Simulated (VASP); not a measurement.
OSZICAR of a VASP run on Ga$_{31}$As$_{31}$Si:

### OSZICAR
```
...
RMM:   9    -0.250683506068E+03    0.40733E-01   -0.26022E-01   640   0.868E-01    0.555E-01
RMM:  10    -0.250693124663E+03   -0.96186E-02   -0.44285E-02   645   0.375E-01    0.288E-01
RMM:  11    -0.250693054973E+03    0.69690E-04   -0.69985E-03   651   0.160E-01    0.156E-01
RMM:  12    -0.250694896101E+03   -0.18411E-02   -0.29520E-03   650   0.101E-01    0.677E-02
RMM:  13    -0.250695269615E+03   -0.37351E-03   -0.85036E-04   651   0.550E-02    0.245E-02
RMM:  14    -0.250695326563E+03   -0.56948E-04   -0.21382E-04   673   0.231E-02    0.137E-02
RMM:  15    -0.250695339844E+03   -0.13281E-04   -0.37037E-05   473   0.110E-02    0.668E-03
RMM:  16    -0.250695343564E+03   -0.37199E-05   -0.13313E-05   389   0.657E-03
   1 F= -.25069534E+03 E0= -.25069532E+03  d E =-.250695E+03  mag=     3.0000
       N       E                     dE             d eps       ncg     rms          rms(c)
DAV:   1    -0.250814918962E+03   -0.11958E+00   -0.22677E+00   704   0.267E+00    0.587E-01
RMM:   2    -0.250828003428E+03   -0.13084E-01   -0.15746E-01   640   0.701E-01    0.197E-01
RMM:   3    -0.250829955860E+03   -0.19524E-02   -0.23098E-02   656   0.277E-01    0.105E-01
RMM:   4    -0.250830104697E+03   -0.14884E-03   -0.39276E-03   668   0.112E-01    0.616E-02
RMM:   5    -0.250830168347E+03   -0.63650E-04   -0.80956E-04   679   0.521E-02    0.292E-02
RMM:   6    -0.250830185530E+03   -0.17183E-04   -0.17473E-04   632   0.232E-02    0.151E-02
RMM:   7    -0.250830188737E+03   -0.32073E-05   -0.33114E-05   447   0.110E-02
   2 F= -.25083019E+03 E0= -.25083018E+03  d E =-.134845E+00  mag=     3.0000
       N       E                     dE             d eps       ncg     rms          rms(c)
DAV:   1    -0.250854079079E+03   -0.23894E-01   -0.10896E+00   688   0.185E+00    0.408E-01
RMM:   2    -0.250860380225E+03   -0.63011E-02   -0.75807E-02   640   0.489E-01    0.137E-01
RMM:   3    -0.250861291850E+03   -0.91162E-03   -0.10873E-02   651   0.193E-01    0.723E-02
RMM:   4    -0.250861377188E+03   -0.85338E-04   -0.19349E-03   667   0.792E-02    0.433E-02
RMM:   5    -0.250861406008E+03   -0.28821E-04   -0.37960E-04   665   0.366E-02    0.209E-02
RMM:   6    -0.250861414033E+03   -0.80250E-05   -0.80341E-05   561   0.164E-02
   3 F= -.25086141E+03 E0= -.25086141E+03  d E =-.166070E+00  mag=     3.0000
       N       E                     dE             d eps       ncg     rms          rms(c)
DAV:   1    -0.250889741450E+03   -0.28335E-01   -0.69536E-01   672   0.150E+00    0.274E-01
RMM:   2    -0.250893332902E+03   -0.35915E-02   -0.41568E-02   640   0.370E-01    0.983E-02
RMM:   3    -0.250893953014E+03   -0.62011E-03   -0.65344E-03   660   0.151E-01    0.636E-02
RMM:   4    -0.250893979227E+03   -0.26213E-04   -0.89407E-04   651   0.594E-02    0.384E-02
RMM:   5    -0.250893986676E+03   -0.74495E-05   -0.21696E-04   647   0.291E-02    0.173E-02
RMM:   6    -0.250893993428E+03   -0.67515E-05   -0.59774E-05   516   0.140E-02
   4 F= -.25089399E+03 E0= -.25089399E+03  d E =-.325794E-01  mag=     3.0000
       N       E                     dE             d eps       ncg     rms          rms(c)
DAV:   1    -0.250906051465E+03   -0.12065E-01   -0.18369E+00   640   0.244E+00    0.447E-01
RMM:   2    -0.250915618894E+03   -0.95674E-02   -0.11039E-01   640   0.604E-01    0.160E-01
RMM:   3    -0.250917279119E+03   -0.16602E-02   -0.17378E-02   660   0.248E-01    0.104E-01
RMM:   4    -0.250917362155E+03   -0.83036E-04   -0.24171E-03   651   0.970E-02    0.631E-02
RMM:   5    -0.250917381204E+03   -0.19049E-04   -0.57206E-04   647   0.476E-02    0.284E-02
RMM:   6    -0.250917400184E+03   -0.18981E-04   -0.16045E-04   675   0.229E-02    0.139E-02
RMM:   7    -0.250917402126E+03   -0.19412E-05   -0.26137E-05   439   0.965E-03
   5 F= -.25091740E+03 E0= -.25091740E+03  d E =-.559881E-01  mag=     3.0000
       N       E                     dE             d eps       ncg     rms          rms(c)
DAV:   1    -0.250937470800E+03   -0.20071E-01   -0.11036E+00   688   0.174E+00    0.283E-01
RMM:   2    -0.250942584189E+03   -0.51134E-02   -0.57399E-02   640   0.389E-01    0.110E-01
RMM:   3    -0.250943602586E+03   -0.10184E-02   -0.95421E-03   678   0.162E-01    0.779E-02
RMM:   4    -0.250943633497E+03   -0.30911E-04   -0.12151E-03   651   0.614E-02    0.516E-02
RMM:   5    -0.250943624870E+03    0.86269E-05   -0.32741E-04   641   0.321E-02    0.205E-02
RMM:   6    -0.250943633284E+03   -0.84138E-05   -0.76299E-05   553   0.158E-02
   6 F= -.25094363E+03 E0= -.25094363E+03  d E =-.262312E-01  mag=     3.0000
       N       E                     dE             d eps       ncg     rms          rms(c)
DAV:   1    -0.250945856306E+03   -0.22314E-02   -0.25848E+00   640   0.266E+00    0.443E-01
RMM:   2    -0.250958034930E+03   -0.12179E-01   -0.13742E-01   640   0.600E-01    0.169E-01
RMM:   3    -0.250960501836E+03   -0.24669E-02   -0.22911E-02   678   0.250E-01    0.122E-01
RMM:   4    -0.250960584279E+03   -0.82442E-04   -0.28889E-03   650   0.945E-02    0.809E-02
RMM:   5    -0.250960571219E+03    0.13059E-04   -0.76994E-04   641   0.492E-02    0.327E-02
RMM:   6    -0.250960592823E+03   -0.21604E-04   -0.18294E-04   640   0.245E-02    0.150E-02
RMM:   7    -0.250960594079E+03   -0.12555E-05   -0.36342E-05   447   0.106E-02
   7 F= -.25096059E+03 E0= -.25096059E+03  d E =-.431920E-01  mag=     3.0000
       N       E                     dE             d eps       ncg     rms          rms(c)
DAV:   1    -0.250964854831E+03   -0.42620E-02   -0.24426E+00   640   0.254E+00    0.410E-01
RMM:   2    -0.250976978410E+03   -0.12124E-01   -0.13480E-01   640   0.571E-01    0.138E-01
RMM:   3    -0.250979435034E+03   -0.24566E-02   -0.22681E-02   680   0.238E-01    0.119E-01
RMM:   4    -0.250979437422E+03   -0.23885E-05   -0.24477E-03   652   0.895E-02    0.809E-02
RMM:   5    -0.250979379320E+03    0.58102E-04   -0.77103E-04   642   0.480E-02    0.354E-02
RMM:   6    -0.250979398502E+03   -0.19181E-04   -0.19012E-04   631   0.236E-02    0.155E-02
RMM:   7    -0.250979399352E+03   -0.84988E-06   -0.35238E-05   443   0.102E-02
   8 F= -.25097940E+03 E0= -.25097940E+03  d E =-.188053E-01  mag=     3.0000
       N       E                     dE             d eps       ncg     rms          rms(c)
DAV:   1    -0.250978850102E+03    0.54840E-03   -0.35314E-01   720   0.965E-01    0.154E-01
RMM:   2    -0.250980600997E+03   -0.17509E-02   -0.19550E-02   640   0.217E-01    0.525E-02
RMM:   3    -0.250980959664E+03   -0.35867E-03   -0.33247E-03   678   0.909E-02    0.435E-02
RMM:   4    -0.250980958783E+03    0.88140E-06   -0.36547E-04   640   0.345E-02    0.288E-02
RMM:   5    -0.250980949668E+03    0.91143E-05   -0.11272E-04   596   0.184E-02    0.126E-02
RMM:   6    -0.250980951581E+03   -0.19122E-05   -0.25164E-05   430   0.879E-03
   9 F= -.25098095E+03 E0= -.25098095E+03  d E =-.203575E-01  mag=     3.0000
       N       E                     dE             d eps       ncg     rms          rms(c)
DAV:   1    -0.250983440605E+03   -0.24909E-02   -0.38124E-01   672   0.113E+00    0.214E-01
RMM:   2    -0.250985457472E+03   -0.20169E-02   -0.24088E-02   640   0.283E-01    0.791E-02
RMM:   3    -0.250985793899E+03   -0.33643E-03   -0.37293E-03   662   0.116E-01    0.490E-02
RMM:   4    -0.250985805001E+03   -0.11102E-04   -0.52795E-04   653   0.446E-02    0.272E-02
RMM:   5    -0.250985809585E+03   -0.45840E-05   -0.13064E-04   638   0.220E-02    0.112E-02
RMM:   6    -0.250985812871E+03   -0.32864E-05   -0.31730E-05   448   0.104E-02
  10 F= -.25098581E+03 E0= -.25098581E+03  d E =-.486129E-02  mag=     3.0000
       N       E                     dE             d eps       ncg     rms          rms(c)
DAV:   1    -0.250985828189E+03   -0.18604E-04   -0.48461E-03   736   0.128E-01    0.249E-02
RMM:   2    -0.250985856300E+03   -0.28110E-04   -0.32826E-04   640   0.331E-02    0.953E-03
RMM:   3    -0.250985861101E+03   -0.48010E-05   -0.52011E-05   478   0.136E-02    0.617E-03
RMM:   4    -0.250985861155E+03   -0.53995E-07   -0.72105E-06   376   0.518E-03
  11 F= -.25098586E+03 E0= -.25098586E+03  d E =-.490957E-02  mag=     3.0000
       N       E                     dE             d eps       ncg     rms          rms(c)
DAV:   1    -0.250986961004E+03   -0.10999E-02   -0.91975E-02   672   0.567E-01    0.110E-01
RMM:   2    -0.250987414459E+03   -0.45346E-03   -0.54726E-03   640   0.137E-01    0.392E-02
RMM:   3    -0.250987493274E+03   -0.78814E-04   -0.84867E-04   669   0.554E-02    0.228E-02
RMM:   4    -0.250987495952E+03   -0.26780E-05   -0.11047E-04   630   0.211E-02    0.117E-02
RMM:   5    -0.250987497793E+03   -0.18413E-05   -0.30055E-05   447   0.106E-02
  12 F= -.25098750E+03 E0= -.25098750E+03  d E =-.163664E-02  mag=     3.0000
       N       E                     dE             d eps       ncg     rms          rms(c)
DAV:   1    -0.250987539606E+03   -0.43655E-04   -0.53778E-03   712   0.137E-01    0.270E-02
RMM:   2    -0.250987568203E+03   -0.28597E-04   -0.33705E-04   640   0.340E-02    0.101E-02
RMM:   3    -0.250987573739E+03   -0.55355E-05   -0.54996E-05   498   0.140E-02    0.614E-03
RMM:   4    -0.250987574052E+03   -0.31348E-06   -0.72420E-06   380   0.531E-03
  13 F= -.25098757E+03 E0= -.25098757E+03  d E =-.171290E-02  mag=     3.0000
       N       E                     dE             d eps       ncg     rms          rms(c)
DAV:   1    -0.250987997543E+03   -0.42380E-03   -0.49272E-02   672   0.415E-01    0.768E-02
RMM:   2    -0.250988229286E+03   -0.23174E-03   -0.28359E-03   640   0.984E-02    0.258E-02
RMM:   3    -0.250988273106E+03   -0.43820E-04   -0.46036E-04   668   0.402E-02    0.160E-02
RMM:   4    -0.250988275106E+03   -0.19994E-05   -0.63069E-05   524   0.156E-02
  14 F= -.25098828E+03 E0= -.25098827E+03  d E =-.701054E-03  mag=     3.0000
```

Problem. Which electronic solver shows in the log?

Solution. It is blocked Davidson (DAV) for the opening of each ionic step and then RMM-DIIS (RMM). The INCAR had ALGO = Fast.

Problem. How was spin treated?

Solution. Collinear spin (ISPIN = 2): the summary line carries one mag value, 3.00 μB in the cell.

Problem. Can the final energy be trusted as converged?

Solution. The calculation finished and met its thresholds. It stopped with EDIFF = 1E-5, NELM = 100, NSW = 70 and EDIFFG = -0.03 after 14 ionic steps (PBE GGA, plane waves, VASP's PBE PAW potentials (set 64)). The cell is charged, with a uniform compensating background. The supercell is sampled at Γ alone, which is coarse: total energies, pressure and levels can be off, energies of defects by several tenths of an eV.

The cell is a supercell with a defect, built from GaAs (zinc blende): Si_As-vac_Ga, charge -1. The total moment is imposed (NUPDOWN), so this need not be the lowest spin state.
